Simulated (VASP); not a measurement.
VASP runs on TeSe$_{2}$ (space group C2) share one base input (LDA (Ceperley-Alder, Perdew-Zunger), plane waves, VASP's LDA PAW potentials (set 64)) and change the settings named in each case.

File KPOINTS:
```
Automatic mesh
0
Gamma
6 6 4
0 0 0
```

### INCAR
```
SYSTEM = TeSe2
PREC = Accurate
ENCUT = 300
EDIFF = 1E-6
NELM = 100
ALGO = Normal
LREAL = .FALSE.
LASPH = .TRUE.
ISMEAR = 0
SIGMA = 0.01
LMAXMIX = 4
LWAVE = .FALSE.
LCHARG = .FALSE.
ISIF = 2
```

### POSCAR
```
TeSe2
1.0
  4.0953230000  -2.2134180000   0.0000000000
  4.0953230000   2.2134180000   0.0000000000
 -0.1483320000   0.0000000000   5.3508740000
Te Se
1 2
direct
  0.7537800000   0.2462200000   0.5000000000
  0.0140800000   0.7678600000   0.8402400000
  0.2321400000   0.9859200000   0.1597600000
```

POTCAR, in this order: Te Se (LDA.64 set). Program: vasp_std.

```json
[
 {"change": "base run", "E(σ→0) (eV/atom)": "-3.9596", "pressure (GPa)": "-3.86", "largest force (eV/Å)": "0.205"},
 {"change": "GGA = PS, POTCAR Te Se (PBE.64 set)", "E(σ→0) (eV/atom)": "-3.7017", "pressure (GPa)": "?", "largest force (eV/Å)": "?"},
 {"change": "GGA_COMPAT = .FALSE., LNONCOLLINEAR = .TRUE., LSORBIT = .TRUE., MAGMOM = 0.0 0.0 0.0 0.0 0.0 0.0 0.0 0.0 0.0, program vasp_ncl", "E(σ→0) (eV/atom)": "-4.0176", "pressure (GPa)": "?", "largest force (eV/Å)": "?"},
 {"change": "KPOINTS 4×4×3 Γ-centred mesh", "E(σ→0) (eV/atom)": "-3.9592", "pressure (GPa)": "-3.84", "largest force (eV/Å)": "0.207"}
]
```

**Question.** Fill in the missing entries.

**Answer.** 
- GGA = PS, POTCAR Te Se (PBE.64 set), pressure (GPa): -2.73
- GGA = PS, POTCAR Te Se (PBE.64 set), largest force (eV/Å): 0.146
- GGA_COMPAT = .FALSE., LNONCOLLINEAR = .TRUE., LSORBIT = .TRUE., MAGMOM = 0.0 0.0 0.0 0.0 0.0 0.0 0.0 0.0 0.0, program vasp_ncl, pressure (GPa): -3.67
- GGA_COMPAT = .FALSE., LNONCOLLINEAR = .TRUE., LSORBIT = .TRUE., MAGMOM = 0.0 0.0 0.0 0.0 0.0 0.0 0.0 0.0 0.0, program vasp_ncl, largest force (eV/Å): 0.180

Energies of different potentials or functionals have different zeros. Unless said otherwise, spin-orbit coupling is left out, though it shifts the bands of the heavy elements here.

Left out are runs that ran out of time, are held back, or changed the cell or the kind of run, fixed moments of cells without a moment, rows past the twelfth, gaps on odd meshes, pressures of charged cells and columns that move by less than the noise.

The structure comes from a computed database's TeSe2 entry; how it stands against other phases isn't given here. The cell was not relaxed at this level, forces remain on its atoms, its lattice was scaled by up to 2.5 %.
